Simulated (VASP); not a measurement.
# Hf2NO2 in VASP: a series of runs

Aim: see how the results for Hf2NO2 move with the level of theory and the settings. Levels: PBEsol+D3(BJ), PBE+D3(BJ). Tasks: single point.

Everything below comes from runs of VASP 6.6.1. Logs are shortened: lines on timing, memory, paths and dates and some standing lists are left out, and cuts for length are marked.

**1. The cell of the first run**

The cell holds a slab with vacuum, 5 atoms: a = 3.279 Å, b = 3.279 Å, c = 34.000 Å, α = 90.00°, β = 90.00°, γ = 120.00°.

**2. Single point, PBEsol+D3(BJ)**

Input file INCAR:

```
PREC = Accurate ; ENCUT = 520
EDIFF = 1E-6 ; ISMEAR = 0
SIGMA = 0.1 ; LREAL = False
LASPH = True ; NELM = 120
ALGO = Normal ; ISIF = 2
LWAVE = False ; LCHARG = False
LDIPOL = True ; IDIPOL = 3
DIPOL = 0.5 0.5 0.500 ; GGA = PS
IVDW = 12 ; NBANDS = 26
GGA_COMPAT = False ; NELMDL = -8
```

Input file KPOINTS:

```
Automatic mesh
0
Gamma
  12 12 1
```

Input file POSCAR:

```
Hf2NO2
1.0
    3.2785457410      0.0000000000      0.0000000000
   -1.6392728705      2.8393038992      0.0000000000
    0.0000000000      0.0000000000     34.0000000000
Hf N O
2 1 2
Direct
    0.3333333333      0.6666666667      0.5389447981
    0.6666666667      0.3333333333      0.4610552019
    0.0000000000      0.0000000000      0.5000000000
    0.6666666667      0.3333333333      0.5670119687
    0.3333333333      0.6666666667      0.4329880313
```

Potentials or basis: VASP PAW PBE potentials, release 64 (Hf_pv, N, O).

Command:

```bash
> cat potpaw_PBE.64/Hf_pv/POTCAR potpaw_PBE.64/N/POTCAR potpaw_PBE.64/O/POTCAR > POTCAR
> mpirun -np 1 vasp_std > vasp.out
```

OUTCAR:

```text
PREC = Accurate
   ENCUT = 520
   EDIFF = 1E-6
   ISMEAR = 0
   LREAL = False
   LASPH = True
   NELM = 120
   ISIF = 2
   GGA = PS
   IVDW = 12
   NELMDL = -8
 IVDW          = 12

 ion  position               nearest neighbor table
   1  0.333  0.667  0.539-   4 2.12   4 2.12   4 2.12   3 2.31   3 2.31   3 2.31   2 3.26   2 3.26
                             2 3.26
   2  0.667  0.333  0.461-   5 2.12   5 2.12   5 2.12   3 2.31   3 2.31   3 2.31   1 3.26   1 3.26
                             1 3.26
   3  0.000  0.000  0.500-   1 2.31   2 2.31   2 2.31   1 2.31   2 2.31   1 2.31
   4  0.667  0.333  0.567-   1 2.12   1 2.12   1 2.12
   5  0.333  0.667  0.433-   2 2.12   2 2.12   2 2.12

  LATTYP: Found a hexagonal cell.
 ALAT       =     3.2785457410
 C/A-ratio  =    10.3704516227

  Lattice vectors:

 A1 = (   3.2785457410,   0.0000000000,   0.0000000000)
 A2 = (  -1.6392728705,   2.8393038992,   0.0000000000)
 A3 = (   0.0000000000,   0.0000000000,  34.0000000000)

Analysis of symmetry for initial positions (statically):
=====================================================================
 Subroutine PRICEL returns:
 Original cell was already a primitive cell.

 Routine SETGRP: Setting up the symmetry group for a
 hexagonal supercell.

 Subroutine GETGRP returns: Found 12 space group operations
 (whereof 12 operations were pure point group operations)
 out of a pool of 24 trial point group operations.

The static configuration has the point symmetry D_3d.

Analysis of symmetry for dynamics (positions and initial velocities):
=====================================================================
 Subroutine PRICEL returns:
 Original cell was already a primitive cell.

 Routine SETGRP: Setting up the symmetry group for a
 hexagonal supercell.

 Subroutine GETGRP returns: Found 12 space group operations
 (whereof 12 operations were pure point group operations)
 out of a pool of 24 trial point group operations.

The dynamic configuration has the point symmetry D_3d.

 Subroutine INISYM returns: Found 12 space group operations
 (whereof 12 operations are pure point group operations),
 and found     1 'primitive' translations

----------------------------------------------------------------------------------------

                                     Primitive cell

  volume of cell :     316.4988

  direct lattice vectors                    reciprocal lattice vectors
     3.278545741  0.000000000  0.000000000     0.305013283  0.176099501  0.000000000
    -1.639272870  2.839303899  0.000000000     0.000000000  0.352199002  0.000000000
     0.000000000  0.000000000 34.000000000     0.000000000  0.000000000  0.029411765

  length of vectors
     3.278545741  3.278545741 34.000000000     0.352199002  0.352199002  0.029411765

  position of ions in fractional coordinates (direct lattice)
     0.333333333  0.666666667  0.538944798
     0.666666667  0.333333333  0.461055202
     0.000000000  0.000000000  0.500000000
     0.666666667  0.333333333  0.567011969
     0.333333333  0.666666667  0.432988031

  ion indices of the primitive-cell ions
   primitive index   ion index
                 1           1
                 2           2
                 3           3
                 4           4
                 5           5

----------------------------------------------------------------------------------------

 KPOINTS: Automatic mesh

Automatic generation of k-mesh.
 Grid dimensions read from file:
 generate k-points for:   12   12    1

 Generating k-lattice:

  Cartesian coordinates                     Fractional coordinates (reciprocal lattice)
     0.025417774  0.014674958  0.000000000     0.083333333  0.000000000  0.000000000
     0.000000000  0.029349917  0.000000000     0.000000000  0.083333333  0.000000000
     0.000000000  0.000000000  0.029411765     0.000000000  0.000000000  1.000000000

  Length of vectors
     0.029349917  0.029349917  0.029411765

  Shift w.r.t. Gamma in fractional coordinates (k-lattice)
     0.000000000  0.000000000  0.000000000

 Subroutine IBZKPT returns following result:
 ===========================================

 Found     19 irreducible k-points:

 Following reciprocal coordinates:
            Coordinates               Weight
  0.000000  0.000000  0.000000      1.000000
  0.083333 -0.000000  0.000000      6.000000
  0.166667  0.000000  0.000000      6.000000
  0.250000 -0.000000  0.000000      6.000000
  0.333333  0.000000  0.000000      6.000000
  0.416667  0.000000  0.000000      6.000000
[... 11 lines left out ...]
  0.333333  0.250000  0.000000     12.000000
  0.333333  0.333333  0.000000      2.000000
   k-points           NKPTS =     19   k-points in BZ     NKDIM =     19   number of bands    NBANDS=     26
   number of dos      NEDOS =    301   number of ions     NIONS =      5
   total plane-waves  NPLWV = 147456
   dimension x,y,z NGX =    24 NGY =   24 NGZ =  256
   dimension x,y,z NGXF=    48 NGYF=   48 NGZF=  512
   ions per type =               2   1   2
   NGX,Y,Z   is equivalent  to a cutoff of  12.17, 12.17, 12.52 a.u.
   NGXF,Y,Z  is equivalent  to a cutoff of  24.34, 24.34, 25.03 a.u.
 SYSTEM =  unknown system
   PREC   = accura    normal or accurate (medium, high low for compatibility)
   ISTART =      0    job   : 0-new  1-cont  2-samecut
   ICHARG =      2    charge: 1-file 2-atom 10-const
   ISPIN  =      1    spin polarized calculation?
   LNONCOLLINEAR =      F non collinear calculations
   LSORBIT =      F    spin-orbit coupling
   LASPH  =      T    aspherical Exc in radial PAW
   ENCUT  =  520.0 eV  38.22 Ry    6.18 a.u.   6.10  6.10 63.22*2*pi/ulx,y,z
   NELM   =    120;   NELMIN=  2; NELMDL= -8     # of ELM steps
   EDIFF  = 0.1E-05   stopping-criterion for ELM
   LREAL  =      F    real-space projection
   EDIFFG = 0.1E-04   stopping-criterion for IOM
   NSW    =      0    number of steps for IOM
   IBRION =     -1    ionic relax: 0-MD 1-quasi-New 2-CG
   NFREE  =      0    steps in history (QN), initial steepest desc. (CG)
   ISIF   =      2    stress and relaxation
   ISYM   =      2    0-nonsym 1-usesym 2-fastsym
   POTIM  = 0.5000    time-step for ionic-motion
   TEBEG  =    0.0;   TEEND  =   0.0 temperature during run
   PSTRESS=    0.0 pullay stress
   NELECT =      37.0000    total number of electrons
   NUPDOWN=      -1.0000    fix difference up-down
   EMIN   =  10.00;   EMAX   =-10.00  energy-range for DOS
   EFERMI =   0.00;   METHOD = LEGACY
   ISMEAR =     0;   SIGMA  =   0.10  broadening in eV -4-tet -1-fermi 0-gaus
   EFERMI_NEDOS =   21; number of points for ismear=-14 and -15
   IALGO  =     38    algorithm
   IMIX   =      4    mixing-type and parameters
     AMIX     =   0.40;   BMIX     =  1.00
     AMIX_MAG =   1.60;   BMIX_MAG =  1.00
  volume/ion in A,a.u.               =      63.30       427.17
  Fermi-wavevector in a.u.,A,eV,Ry     =   0.800482  1.512691  8.718217  0.640771
  Thomas-Fermi vector in A             =   1.907786
   LORBIT       =      0    0 simple, 1 ext, 2 COOP (PROOUT), +10 PAW based schemes
   GGA     = PS    functional components
   LHFCALC =     F    Hartree Fock is set to
   AEXX    =    0.0000 exact exchange contribution
   IVDW    =    12    specifies the selected vdW correction
   LEPSILON=     F    determine dielectric tensor
   LRPA    =     F    only Hartree local field effects (RPA)
 non-spin polarized calculation
 Gauss-broadening in eV      SIGMA  =   0.10
  energy-cutoff  :      520.00
  volume of cell :      316.50
 maximum number of plane-waves:      8604
   NGX = 13   NGY = 13   NGZ =127

 number of electron      37.0000006 magnetization

 dipolmoment           0.000000      0.000000      0.000000 electrons x Angstroem

 Free energy of the ion-electron system (eV)
  ---------------------------------------------------
  ext. energy  EPLUGINS =         0.00000000
  ---------------------------------------------------
  free energy    TOTEN  =       -53.38916075 eV

  energy without entropy =      -53.37531686  energy(sigma->0) =      -53.38223881

 E-fermi :  -2.3903     XC(G=0):  -2.6194

 val. band max:       -2.3989543067   @ k =   0.1667   0.0833   0.0000
 cond. band min:      -2.3584905925   @ k =   0.4167   0.1667   0.0000
 fundamental gap:      0.0404637142
 Fermi energy:        -2.3902969266

 k-point     1 :       0.0000    0.0000    0.0000
  band No.  band energies     occupation
      1     -34.6730      2.00000
      2     -34.2997      2.00000
      3     -34.1673      2.00000
      4     -34.1673      2.00000
      5     -34.1292      2.00000
      6     -34.1292      2.00000
[... 18 lines left out ...]
     25       0.6405      0.00000
     26       1.3122      0.00000

 k-point     2 :       0.0833   -0.0000    0.0000
  band No.  band energies     occupation
      1     -34.6588      2.00000
      2     -34.3163      2.00000
      3     -34.1942      2.00000
      4     -34.1788      2.00000
      5     -34.1739      2.00000
      6     -34.1351      2.00000
[... 18 lines left out ...]
     25       0.5464      0.00000
     26       1.2346      0.00000

 k-point     3 :       0.1667    0.0000    0.0000
  band No.  band energies     occupation
      1     -34.6200      2.00000
      2     -34.3983      2.00000
      3     -34.2994      2.00000
      4     -34.2223      2.00000
      5     -34.2088      2.00000
      6     -34.1527      2.00000
[... 18 lines left out ...]
     25       1.1885      0.00000
     26       1.3188      0.00000

 k-point     4 :       0.2500   -0.0000    0.0000
  band No.  band energies     occupation
      1     -34.5839      2.00000
      2     -34.5361      2.00000
      3     -34.4445      2.00000
      4     -34.2478      2.00000
      5     -34.2323      2.00000
      6     -34.1784      2.00000
[... 18 lines left out ...]
     25       1.5988      0.00000
     26       2.0737      0.00000

 k-point     5 :       0.3333    0.0000    0.0000
  band No.  band energies     occupation
      1     -34.7093      2.00000
      2     -34.6263      2.00000
      3     -34.4665      2.00000
      4     -34.2854      2.00000
      5     -34.2393      2.00000
      6     -34.2049      2.00000
[... 18 lines left out ...]
     25       2.0779      0.00000
     26       2.8121      0.00000

 k-point     6 :       0.4167    0.0000    0.0000
  band No.  band energies     occupation
      1     -34.8216      2.00000
      2     -34.7244      2.00000
      3     -34.4158      2.00000
      4     -34.3122      2.00000
      5     -34.2512      2.00000
      6     -34.2247      2.00000
[... 282 lines left out ...]
 k-point    16 :       0.4167    0.1667    0.0000
  band No.  band energies     occupation
      1     -34.8020      2.00000
      2     -34.7203      2.00000
      3     -34.4362      2.00000
      4     -34.3750      2.00000
      5     -34.3203      2.00000
      6     -34.2604      2.00000
[... 18 lines left out ...]
     25       2.7811      0.00000
     26       2.8275      0.00000

 k-point    17 :       0.2500    0.2500    0.0000
  band No.  band energies     occupation
      1     -34.7092      2.00000
      2     -34.6996      2.00000
      3     -34.4522      2.00000
      4     -34.3788      2.00000
      5     -34.3653      2.00000
      6     -34.2451      2.00000
[... 18 lines left out ...]
     25       2.6429      0.00000
     26       2.7134      0.00000

 k-point    18 :       0.3333    0.2500    0.0000
  band No.  band energies     occupation
      1     -34.7315      2.00000
      2     -34.6893      2.00000
      3     -34.5230      2.00000
      4     -34.4148      2.00000
      5     -34.3373      2.00000
      6     -34.2683      2.00000
[... 18 lines left out ...]
     25       2.8978      0.00000
     26       2.9650      0.00000

 k-point    19 :       0.3333    0.3333    0.0000
  band No.  band energies     occupation
      1     -34.6731      2.00000
      2     -34.6731      2.00000
      3     -34.6045      2.00000
      4     -34.4587      2.00000
      5     -34.2996      2.00000
      6     -34.2996      2.00000
[... 18 lines left out ...]
     25       2.9783      0.00000
     26       3.3910      0.00000

------------------------ aborting loop because EDIFF is reached ----------------------------------------

 vacuum level on the upper side and lower side of the slab       (xc-potential included)        -0.006        -0.006

 Edisp (eV)   -0.80387

 E8    (eV) :    -0.5658

  FORCE on cell =-STRESS in cart. coord.  units (eV):
  Direction    XX          YY          ZZ          XY          YZ          ZX
  --------------------------------------------------------------------------------------
  -------------------------------------------------------------------------------------
  Total      -7.12346    -7.12346    -2.36548    -0.00000    -0.00000     0.00000
  in kB     -36.06034   -36.06034   -11.97453    -0.00000    -0.00000     0.00000
  external pressure =      -28.03 kB  Pullay stress =        0.00 kB

 VOLUME and BASIS-vectors are now :
 -----------------------------------------------------------------------------
  energy-cutoff  :      520.00
  volume of cell :      316.50
      direct lattice vectors                 reciprocal lattice vectors
     3.278545741  0.000000000  0.000000000     0.305013283  0.176099501  0.000000000
    -1.639272870  2.839303899  0.000000000     0.000000000  0.352199002  0.000000000
     0.000000000  0.000000000 34.000000000     0.000000000  0.000000000  0.029411765

 POSITION                                       TOTAL-FORCE (eV/Angst)
 -----------------------------------------------------------------------------------
     -0.00000      1.89287     18.32412         0.000000     -0.000000     -0.031782
      1.63927      0.94643     15.67588        -0.000000      0.000000      0.031782
      0.00000      0.00000     17.00000         0.000000      0.000000      0.000000
      1.63927      0.94643     19.27841         0.000000     -0.000000     -0.486067
     -0.00000      1.89287     14.72159         0.000000      0.000000      0.486067
 -----------------------------------------------------------------------------------
    total drift:                                0.000000      0.000000      0.000000

  FREE ENERGIE OF THE ION-ELECTRON SYSTEM (eV)
  ---------------------------------------------------
  free  energy   TOTEN  =       -54.1930303670 eV

  energy  without entropy=      -54.1791864808  energy(sigma->0) =      -54.18610842

 vacuum level on the upper side and lower side of the slab         2.100         2.100
```

Run time: 8.6 min. Hardware: 1 thread of AMD EPYC 7R13, shared host; peak memory 0.49 GiB.

What came out:

```yaml
Free_energy: -54.1930 eV
Largest_force: 0.486 eV/Å
Band_gap_on_the_k_mesh: zero (an odd number of electrons rules out a gap without spin polarisation)
Dispersion_energy_per_atom: -0.161 eV
```

Forces in eV/Å, atoms in the order of the input:
```
Hf   0.000  0.000 -0.032
Hf   0.000  0.000  0.032
N    0.000  0.000  0.000
O    0.000  0.000 -0.486
O    0.000  0.000  0.486
```

Levels at points of the mesh, in eV from the Fermi level:
| k point | band 16 | band 17 | band 18 | band 19 | band 20 | band 21 |
| --- | --- | --- | --- | --- | --- | --- |
| (0.00, 0.00, 0.00) | -3.74 | -3.35 | -3.35 | 0.49 | 0.49 | 0.58 |
| (0.50, 0.00, 0.00) | -4.85 | -4.18 | -3.92 | -0.69 | 2.09 | 2.67 |

Caveat: the PAW data sets were made with another functional, which shifts forces and pressure a little; spin-orbit coupling is left out, which moves the levels of the heavy elements; an odd number of electrons without spin polarisation forces a metal; a magnetic or distorted state may lie lower.

(Part 1 of 2 ends here.)

The gap in the log of VASP goes by the Fermi energy; the results here count the filled bands.